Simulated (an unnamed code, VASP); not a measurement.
# Cross-check of ZrSe2 between VASP and the unnamed code

One calculation is typed for both programs; each brings its own data sets. How far apart do they land? The cell is taken from a series of runs on this material, whose earlier steps may have relaxed, scaled, displaced or heated it; both programs get it as it stands.

Program: the unnamed code. Level of theory: plane waves, with VASP 6.6.1 beside it; PBE. Results are calculated unless marked as measured.

## 1. Set-up

The cell holds 3 atoms: 1 Zr and 2 Se. Cell: a = 3.875 Å, b = 3.818 Å, c = 29.927 Å, α = 90.0°, β = 90.0°, γ = 120.5°. Vacuum lies along c.

Coordinates:

```xyz
3
Lattice="3.8749 0.0000 0.0000 -1.9374 3.2899 0.0000 0.0000 0.0000 29.9272" Properties=species:S:1:pos:R:3
Zr    0.0000    0.0000   10.0000
Se    0.0000    2.2032   11.5651
Se    1.9374    1.0867    8.4349
```

## 2. VASP: zone-centre phonons, PBE, pair 1

Second derivatives magnify differences that forces hide, and they need a tight electronic threshold.

Lines of VASP's logs that name or quote its potential files are left out.

File INCAR:

```
SYSTEM = ZrSe2
PREC = Accurate
ENCUT = 500
EDIFF = 1E-08
NELM = 120
ISMEAR = 0
SIGMA = 0.01
LREAL = .FALSE.
ALGO = Normal
GGA = PE
NBANDS = 18
LASPH = .TRUE.
LORBIT = 11
LWAVE = .FALSE.
LCHARG = .FALSE.
ISIF = 2
IBRION = 8
GGA_COMPAT = .FALSE.
EFERMI = MIDGAP
NELMDL = -8
KPAR = 2
```

File POSCAR:

```
ZrSe2
1.0
    3.8748698331      0.0000000000      0.0000000000
   -1.9374349166      3.2899369724      0.0000000000
    0.0000000000      0.0000000000     29.9272000000
Zr Se
1 2
Direct
    0.0000000000      0.0000000000      0.3341441899
    0.3348448998      0.6696897995      0.3864397561
    0.6651551002      0.3303102005      0.2818486237
```

File KPOINTS:

```
Automatic mesh
0
Gamma
12 12 1
0 0 0
```

Potentials, in the order of the species: Zr_sv and Se (PBE family, release 64).

On the command line:

```console
$ mpirun -np 2 vasp_std
```

Numbers of over 12 decimals in the logs are rounded to 6 here.

Output:

```text
[banner, memory and clock lines left out]
running    2 mpi-ranks, on    1 nodes
 distrk:  each k-point on    1 cores,    2 groups
 distr:  one band on    1 cores,    1 groups

 POSCAR found type information on POSCAR ZrSe
 POSCAR found :  2 types and       3 ions
 LDA part: xc-table for (Slater+PW92), standard interpolation
 POSCAR, INCAR and KPOINTS ok, starting setup
 FFT: planning ... GRIDC
 FFT: planning ... GRID_SOFT
 FFT: planning ... GRID
 WAVECAR not read
 entering main loop
       N       E                     dE             d eps       ncg     rms          rms(c)
DAV:   1     0.160951399045E+03    0.16095E+03   -0.94971E+03  2012   0.918E+02
DAV:   2    -0.216517704689E+00   -0.16117E+03   -0.15754E+03  2110   0.203E+02
DAV:   3    -0.206043737685E+02   -0.20388E+02   -0.20335E+02  2730   0.660E+01
DAV:   4    -0.213325510548E+02   -0.72818E+00   -0.72696E+00  2310   0.109E+01
DAV:   5    -0.213560638082E+02   -0.23513E-01   -0.23501E-01  2532   0.178E+00
DAV:   6    -0.213564064101E+02   -0.34260E-03   -0.34252E-03  2240   0.220E-01
DAV:   7    -0.213564146828E+02   -0.82726E-05   -0.82722E-05  2432   0.292E-02
DAV:   8    -0.213564148829E+02   -0.20019E-06   -0.20009E-06  2264   0.465E-03    0.124E+01
DAV:   9    -0.196387378051E+02    0.17177E+01   -0.61141E+00  1662   0.131E+01    0.491E+00
DAV:  10    -0.195886450886E+02    0.50093E-01   -0.53969E-01  2186   0.392E+00    0.206E+00
DAV:  11    -0.195868827834E+02    0.17623E-02   -0.74626E-02  2068   0.162E+00    0.446E-01
DAV:  12    -0.195861490832E+02    0.73370E-03   -0.76200E-03  2214   0.611E-01    0.211E-01
DAV:  13    -0.195854777769E+02    0.67131E-03   -0.11358E-03  2324   0.233E-01    0.726E-02
DAV:  14    -0.195852863750E+02    0.19140E-03   -0.89781E-05  2374   0.457E-02    0.271E-02
[...]
DAV:  22    -0.195856685817E+02   -0.90935E-05   -0.39906E-07  1856   0.139E-03    0.379E-04
DAV:  23    -0.195856721615E+02   -0.35798E-05   -0.70936E-08  1944   0.638E-04    0.111E-04
DAV:  24    -0.195856742647E+02   -0.21032E-05   -0.45324E-08  1742   0.453E-04    0.136E-04
DAV:  25    -0.195856748219E+02   -0.55720E-06   -0.33049E-09  1760   0.191E-04    0.559E-05
DAV:  26    -0.195856750396E+02   -0.21772E-06    0.14037E-10  1536   0.125E-04    0.263E-05
DAV:  27    -0.195856750821E+02   -0.42483E-07    0.12515E-09  1406   0.587E-05    0.145E-05
DAV:  28    -0.195856751041E+02   -0.22020E-07    0.13479E-09  1246   0.318E-05    0.655E-06
DAV:  29    -0.195856751076E+02   -0.34565E-08    0.14077E-09  1172   0.170E-05
   1 F= -.19585675E+02 E0= -.19585675E+02  d E =0.000000E+00
 Linear response reoptimize wavefunctions to high precision
DAV:   1    -0.195856751090E+02   -0.14929E-08    0.14220E-09  1364   0.749E-06
DAV:   2    -0.195856751091E+02   -0.15461E-10    0.14339E-09  1028   0.265E-06
DAV:   3    -0.195856751091E+02   -0.15461E-10    0.14297E-09  1006   0.138E-06
 Linear response DOF=           6
 Linear response progress:
  Degree of freedom:   1/  6
       N       E                     dE             d eps       ncg     rms          rms(c)
RMM:   1    -0.716059902218E+00   -0.71606E+00    0.31217E+00  1740   0.147E+01
RMM:   2    -0.667152591226E+00    0.48907E-01   -0.21064E-01  2472   0.277E+00    0.215E-01
RMM:   3    -0.669459523511E+00   -0.23069E-02   -0.37927E-02  2897   0.860E-01    0.872E-02
RMM:   4    -0.671937762662E+00   -0.24782E-02   -0.79636E-03  3612   0.299E-01    0.548E-02
RMM:   5    -0.672298825365E+00   -0.36106E-03   -0.66471E-04  3601   0.103E-01    0.198E-02
RMM:   6    -0.672261575882E+00    0.37249E-04   -0.11678E-04  3725   0.509E-02    0.389E-03
RMM:   7    -0.672251643577E+00    0.99323E-05   -0.43633E-05  3882   0.270E-02    0.165E-03
RMM:   8    -0.672256156609E+00   -0.45130E-05   -0.20768E-05  3990   0.158E-02    0.112E-03
RMM:   9    -0.672265207423E+00   -0.90508E-05   -0.12505E-05  3903   0.104E-02    0.188E-04
RMM:  10    -0.672265869545E+00   -0.66212E-06   -0.13174E-05  4061   0.720E-03    0.212E-04
RMM:  11    -0.672266142450E+00   -0.27290E-06   -0.99666E-06  4112   0.545E-03    0.299E-04
RMM:  12    -0.672265848240E+00    0.29421E-06   -0.83195E-06  4025   0.438E-03    0.273E-04
RMM:  13    -0.672265978878E+00   -0.13064E-06   -0.73986E-06  3958   0.363E-03    0.357E-04
RMM:  14    -0.672266384716E+00   -0.40584E-06   -0.63842E-06  4038   0.305E-03    0.396E-04
[...]
RMM:  17    -0.670178447122E+00   -0.24495E-05   -0.76898E-06  3526   0.253E-03    0.446E-04
RMM:  18    -0.670180642769E+00   -0.21956E-05   -0.68361E-06  3675   0.219E-03    0.331E-04
RMM:  19    -0.670179885397E+00    0.75737E-06   -0.60292E-06  3561   0.184E-03    0.385E-04
RMM:  20    -0.670181319260E+00   -0.14339E-05   -0.53467E-06  3690   0.170E-03    0.364E-04
RMM:  21    -0.670181241908E+00    0.77352E-07   -0.49076E-06  3973   0.146E-03    0.385E-04
 first order change of Fermi-energy   0.26202E-02
 force on displaced ion       1 direction 2 :   0.000  -2.144  -0.420
 Linear response progress:
  Degree of freedom:   3/  6
       N       E                     dE             d eps       ncg     rms          rms(c)
RMM:   1    -0.853362183678E+00   -0.85336E+00    0.34211E+00  1703   0.153E+01
RMM:   2    -0.806341779364E+00    0.47020E-01   -0.17341E-01  2498   0.248E+00    0.227E-01
[...]
RMM:  29    -0.812197802521E+00    0.78035E-09   -0.67137E-06  3165   0.597E-04    0.160E-04
RMM:  30    -0.812197808127E+00   -0.56065E-08   -0.72183E-06  3165   0.557E-04    0.173E-04
RMM:  31    -0.812197811493E+00   -0.33661E-08   -0.60473E-06  2928   0.520E-04    0.184E-04
RMM:  32    -0.812197816664E+00   -0.51710E-08   -0.65927E-06  3010   0.486E-04    0.195E-04
RMM:  33    -0.812197820642E+00   -0.39775E-08   -0.52015E-06  2884   0.454E-04    0.205E-04
 first order change of Fermi-energy   0.54213E-03
 force on displaced ion       1 direction 3 :   0.000  -0.412 -12.592
 Linear response progress:
  Degree of freedom:   4/  6
       N       E                     dE             d eps       ncg     rms          rms(c)
RMM:   1    -0.871038421401E-01   -0.87104E-01   -0.16861E-02  6830   0.130E+00
RMM:   2    -0.801796561924E-01    0.69242E-02   -0.75819E-03  5190   0.397E-01    0.911E-02
RMM:   3    -0.805631701508E-01   -0.38351E-03   -0.10391E-03  5689   0.135E-01    0.526E-02
RMM:   4    -0.810472573754E-01   -0.48409E-03   -0.34597E-04  5622   0.845E-02    0.110E-02
RMM:   5    -0.810619793400E-01   -0.14722E-04   -0.11543E-04  6262   0.351E-02    0.634E-03
RMM:   6    -0.810685749598E-01   -0.65956E-05   -0.22355E-05  6455   0.149E-02    0.324E-03
RMM:   7    -0.810830110110E-01   -0.14436E-04   -0.63567E-06  6579   0.715E-03    0.205E-03
RMM:   8    -0.810849663093E-01   -0.19553E-05   -0.84347E-06  6772   0.369E-03    0.506E-04
RMM:   9    -0.810884313881E-01   -0.34651E-05    0.70046E-06  6787   0.188E-03    0.259E-04
RMM:  10    -0.810876350009E-01    0.79639E-06   -0.15273E-06  7062   0.929E-04    0.101E-04
RMM:  11    -0.810877774729E-01   -0.14247E-06    0.17569E-06  7042   0.489E-04    0.604E-05
RMM:  12    -0.810878007527E-01   -0.23280E-07   -0.65471E-07  7053   0.269E-04    0.296E-05
RMM:  13    -0.810877507679E-01    0.49985E-07    0.58873E-07  6924   0.155E-04    0.224E-05
RMM:  14    -0.810877852379E-01   -0.34470E-07   -0.30638E-07  7074   0.947E-05    0.921E-06
RMM:  15    -0.810878125744E-01   -0.27336E-07    0.20953E-07  7168   0.615E-05    0.359E-06
RMM:  16    -0.810878110837E-01    0.14907E-08   -0.45533E-08  7172   0.413E-05    0.300E-06
 first order change of Fermi-energy  -0.44722E-03
 force on displaced ion       2 direction 1 :  -3.287   0.008  -0.000
 Linear response progress:
  Degree of freedom:   5/  6
       N       E                     dE             d eps       ncg     rms          rms(c)
RMM:   1    -0.866949790879E-01   -0.86695E-01   -0.17597E-02  3988   0.130E+00
RMM:   2    -0.797838408767E-01    0.69111E-02   -0.77285E-03  3052   0.396E-01    0.906E-02
RMM:   3    -0.801676362709E-01   -0.38380E-03   -0.11553E-03  3345   0.136E-01    0.526E-02
RMM:   4    -0.806521968067E-01   -0.48456E-03   -0.34636E-04  3253   0.842E-02    0.108E-02
RMM:   5    -0.806656111949E-01   -0.13414E-04   -0.11314E-04  3662   0.347E-02    0.635E-03
RMM:   6    -0.806713619031E-01   -0.57507E-05   -0.22504E-05  3764   0.150E-02    0.314E-03
RMM:   7    -0.806853219052E-01   -0.13960E-04   -0.43671E-06  3830   0.708E-03    0.188E-03
RMM:   8    -0.806879613557E-01   -0.26395E-05   -0.93975E-06  3915   0.366E-03    0.485E-04
RMM:   9    -0.806896285766E-01   -0.16672E-05    0.45646E-06  4036   0.184E-03    0.348E-04
RMM:  10    -0.806905423999E-01   -0.91382E-06   -0.37334E-06  4012   0.995E-04    0.544E-05
RMM:  11    -0.806902300732E-01    0.31233E-06    0.28978E-06  4100   0.550E-04    0.777E-05
RMM:  12    -0.806903323512E-01   -0.10228E-06   -0.14994E-06  4104   0.306E-04    0.253E-05
RMM:  13    -0.806903982703E-01   -0.65919E-07    0.54252E-07  4010   0.183E-04    0.152E-05
RMM:  14    -0.806903417932E-01    0.56477E-07   -0.34750E-07  4020   0.110E-04    0.109E-05
RMM:  15    -0.806903805613E-01   -0.38768E-07    0.90417E-08  4104   0.726E-05    0.639E-06
RMM:  16    -0.806904107285E-01   -0.30167E-07   -0.81115E-08  4091   0.507E-05    0.678E-06
RMM:  17    -0.806903917747E-01    0.18954E-07    0.13661E-07  4022   0.389E-05    0.163E-06
RMM:  18    -0.806903946100E-01   -0.28353E-08   -0.10642E-07  3930   0.326E-05    0.252E-06
RMM:  19    -0.806903935400E-01    0.10700E-08    0.69057E-08  3971   0.284E-05    0.141E-06
 first order change of Fermi-energy  -0.75086E-01
 force on displaced ion       2 direction 2 :   0.000  -3.376  -0.193
 Linear response progress:
  Degree of freedom:   6/  6
       N       E                     dE             d eps       ncg     rms          rms(c)
RMM:   1    -0.122305330366E+00   -0.12231E+00   -0.87703E-03  3943   0.129E+00
RMM:   2    -0.114809289868E+00    0.74960E-02   -0.69340E-03  3048   0.388E-01    0.144E-01
RMM:   3    -0.114879537470E+00   -0.70248E-04   -0.73713E-04  3084   0.132E-01    0.994E-02
RMM:   4    -0.115011403763E+00   -0.13187E-03   -0.27042E-04  3434   0.682E-02    0.304E-02
RMM:   5    -0.115057566835E+00   -0.46163E-04   -0.78959E-05  3677   0.356E-02    0.882E-03
RMM:   6    -0.115035350752E+00    0.22216E-04   -0.21328E-05  3840   0.168E-02    0.439E-03
RMM:   7    -0.115026302619E+00    0.90481E-05   -0.39829E-06  3734   0.906E-03    0.108E-03
RMM:   8    -0.115026702397E+00   -0.39978E-06   -0.74595E-07  3945   0.450E-03    0.566E-04
RMM:   9    -0.115026993527E+00   -0.29113E-06   -0.69040E-07  3881   0.234E-03    0.223E-04
RMM:  10    -0.115026832136E+00    0.16139E-06    0.36693E-06  4050   0.121E-03    0.105E-04
RMM:  11    -0.115026230323E+00    0.60181E-06    0.26982E-07  3928   0.684E-04    0.658E-05
RMM:  12    -0.115025778317E+00    0.45201E-06    0.22474E-07  3741   0.451E-04    0.472E-05
RMM:  13    -0.115025760129E+00    0.18188E-07    0.36552E-07  3938   0.259E-04    0.315E-05
RMM:  14    -0.115025785478E+00   -0.25349E-07   -0.40410E-07  3725   0.172E-04    0.141E-05
RMM:  15    -0.115025784304E+00    0.11742E-08   -0.16071E-07  3951   0.108E-04    0.866E-06
RMM:  16    -0.115025830061E+00   -0.45758E-07   -0.44151E-07  3892   0.727E-05    0.476E-06
RMM:  17    -0.115025856705E+00   -0.26643E-07   -0.37119E-07  3896   0.519E-05    0.352E-06
RMM:  18    -0.115025869605E+00   -0.12900E-07    0.13186E-08  3621   0.435E-05    0.157E-06
RMM:  19    -0.115025872817E+00   -0.32120E-08    0.22460E-07  3854   0.355E-05    0.895E-07
RMM:  20    -0.115025873510E+00   -0.69266E-09    0.37864E-07  3645   0.316E-05    0.543E-07
RMM:  21    -0.115025872686E+00    0.82388E-09    0.64855E-08  3806   0.288E-05    0.299E-07
 first order change of Fermi-energy  -0.18241E+00
 force on displaced ion       2 direction 3 :   0.000  -0.174  -7.875
 Linear response finished
```

Parts of OUTCAR (step 2):

```text
ion  position               nearest neighbor table
   1  0.000  0.000  0.334-   2 2.70   3 2.70   3 2.72   2 2.72   2 2.72   3 2.72
   2  0.335  0.670  0.386-   1 2.70   1 2.72   1 2.72
   3  0.665  0.330  0.282-   1 2.70   1 2.72   1 2.72

  LATTYP: Found a base centered orthorhombic cell.
 ALAT       =     3.8748698331
 B/A-ratio  =     1.6980890270
 C/A-ratio  =     7.7234078276

 Subroutine GETGRP returns: Found  4 space group operations
 (whereof  2 operations were pure point group operations)

The static configuration has the point symmetry C_1h.
 The point group associated with its full space group is C_2h.

 Found     43 irreducible k-points:

   k-points           NKPTS =     43   k-points in BZ     NKDIM =     43   number of bands    NBANDS=     18

   dimension x,y,z NGX =    28 NGY =   28 NGZ =  224
   dimension x,y,z NGXF=    56 NGYF=   56 NGZF=  448

   ENCUT  =  500.0 eV  36.75 Ry    6.06 a.u.   7.06  6.96 54.56*2*pi/ulx,y,z

   NELECT =      24.0000    total number of electrons

 k-points in reciprocal lattice and weights: Automatic mesh
   0.00000000  0.00000000  0.00000000       0.007
   0.08333333  0.00000000  0.00000000       0.028
   0.16666667 -0.00000000  0.00000000       0.028
   0.25000000 -0.00000000  0.00000000       0.028
   0.33333333  0.00000000  0.00000000       0.028
   0.41666667 -0.00000000  0.00000000       0.028
   0.50000000 -0.00000000  0.00000000       0.014
   0.00000000  0.08333333  0.00000000       0.014
   0.08333333  0.08333333  0.00000000       0.028
[...]
0.16666667  0.41666667  0.00000000       0.014
   0.00000000  0.50000000  0.00000000       0.007

 average (electrostatic) potential at core
       1 -88.1742       2 -61.1560       3 -61.1560

  Total       -0.9234238     -0.1611378      0.0392296      0.0000000      0.0012992     -0.0000000
  in kB       -3.8779379     -0.6767018      0.1647454      0.0000000      0.0054561     -0.0000000
  external PRESSURE =      -1.4632981 kB  Pullay stress =       0.0000000 kB

  energy-cutoff  :      500.00
  volume of cell :      381.51
      direct lattice vectors                 reciprocal lattice vectors
     3.874869833  0.000000000  0.000000000     0.258073185  0.151978595  0.000000000
    -1.937434917  3.289936972  0.000000000     0.000000000  0.303957191  0.000000000
     0.000000000  0.000000000 29.927200000     0.000000000  0.000000000  0.033414419

 POSITION                                       TOTAL-FORCE (eV/Angst)
 -----------------------------------------------------------------------------------
      0.00000      0.00000     10.00000         0.000000      0.000000      0.000000
      0.00000      2.20324     11.56506        -0.000000      0.000378      0.015619
      1.93743      1.08670      8.43494         0.000000     -0.000378     -0.015619
 -----------------------------------------------------------------------------------
    total drift:                                0.000000      0.000000     -0.000011

 Eigenvectors and eigenvalues of the dynamical matrix
 ----------------------------------------------------

   1 f  =    7.300132 THz    45.868082 2PiTHz  243.506191 cm-1    30.190906 meV
             X         Y         Z           dx          dy          dz
      0.000000  0.000000 10.000000     0.000000   -0.031599   -0.795529
      0.000000  2.203237 11.565060    -0.000000    0.017344    0.427512
      1.937435  1.086700  8.434940    -0.000000    0.017344    0.427512

   2 f  =    5.411746 THz    34.003000 2PiTHz  180.516400 cm-1    22.381171 meV
             X         Y         Z           dx          dy          dz
      0.000000  0.000000 10.000000    -0.000000    0.000000    0.000000
      0.000000  2.203237 11.565060    -0.000000    0.028967    0.706513
      1.937435  1.086700  8.434940     0.000000   -0.028967   -0.706513

   3 f  =    4.205768 THz    26.425620 2PiTHz  140.289323 cm-1    17.393651 meV
             X         Y         Z           dx          dy          dz
      0.000000  0.000000 10.000000     0.000000    0.000000   -0.000000
      0.000000  2.203237 11.565060    -0.000000    0.706513   -0.028967
      1.937435  1.086700  8.434940     0.000000   -0.706513    0.028967

   4 f  =    4.162468 THz    26.153559 2PiTHz  138.844994 cm-1    17.214577 meV
             X         Y         Z           dx          dy          dz
      0.000000  0.000000 10.000000    -0.000000   -0.000000    0.000000
      0.000000  2.203237 11.565060    -0.707107   -0.000000    0.000000
      1.937435  1.086700  8.434940     0.707107    0.000000   -0.000000

   5 f  =    2.977730 THz    18.709628 2PiTHz   99.326372 cm-1    12.314895 meV
             X         Y         Z           dx          dy          dz
      0.000000  0.000000 10.000000    -0.000000    0.801098   -0.031657
      0.000000  2.203237 11.565060     0.000000   -0.422281    0.017284
      1.937435  1.086700  8.434940     0.000000   -0.422281    0.017284

   6 f  =    2.944145 THz    18.498610 2PiTHz   98.206116 cm-1    12.176001 meV
             X         Y         Z           dx          dy          dz
      0.000000  0.000000 10.000000    -0.806872   -0.000000    0.000000
      0.000000  2.203237 11.565060     0.417706    0.000000   -0.000000
      1.937435  1.086700  8.434940     0.417706    0.000000   -0.000000

   7 f/i=    0.000323 THz     0.002027 2PiTHz    0.010759 cm-1     0.001334 meV
             X         Y         Z           dx          dy          dz
      0.000000  0.000000 10.000000     0.000000   -0.019068    0.604768
      0.000000  2.203237 11.565060     0.000000   -0.017725    0.562700
      1.937435  1.086700  8.434940     0.000000   -0.017725    0.562700

   8 f/i=    0.027843 THz     0.174942 2PiTHz    0.928737 cm-1     0.115149 meV
             X         Y         Z           dx          dy          dz
      0.000000  0.000000 10.000000    -0.000000   -0.597394   -0.019676
      0.000000  2.203237 11.565060    -0.000000   -0.566625   -0.017397
      1.937435  1.086700  8.434940    -0.000000   -0.566625   -0.017397

   9 f/i=    0.052815 THz     0.331847 2PiTHz    1.761720 cm-1     0.218425 meV
             X         Y         Z           dx          dy          dz
      0.000000  0.000000 10.000000     0.590726   -0.000000   -0.000000
      0.000000  2.203237 11.565060     0.570545   -0.000000   -0.000000
      1.937435  1.086700  8.434940     0.570545   -0.000000   -0.000000

 ELASTIC MODULI CONTR FROM IONIC RELAXATION (kBar)
 Direction    XX          YY          ZZ          XY          YZ          ZX
 --------------------------------------------------------------------------------
 XX         -73.3938    -49.2391   -109.3655      0.0000     36.8475     -0.0000
 YY         -49.2391    -76.9381   -110.5362      0.0000    -44.2948      0.0000
 ZZ        -109.3655   -110.5362   -194.4263      0.0000     -3.5131      0.0000
 XY           0.0000      0.0000      0.0000    -12.9965      0.0000     37.4236
 YZ          36.8475    -44.2948     -3.5131      0.0000   -126.9887      0.0000
 ZX          -0.0000      0.0000      0.0000     37.4236      0.0000   -107.7617
 --------------------------------------------------------------------------------
```

(Continued in part 2 of 2.)

[Lines on the potential files, build, host, timing and source positions are cut from VASP's logs without a mark.]

[Logs are printed without paths, hosts, clocks, repeated set-up lines and the standing remarks that a program may print on its own settings, such as how far it seeks lower states.]

[Hosts, paths, dates, database ids (printed as entryN), source tags and the programs' standing remarks are cut or masked in the printed files.]

[VASP runs that did not converge can be left out without a line of their own.]
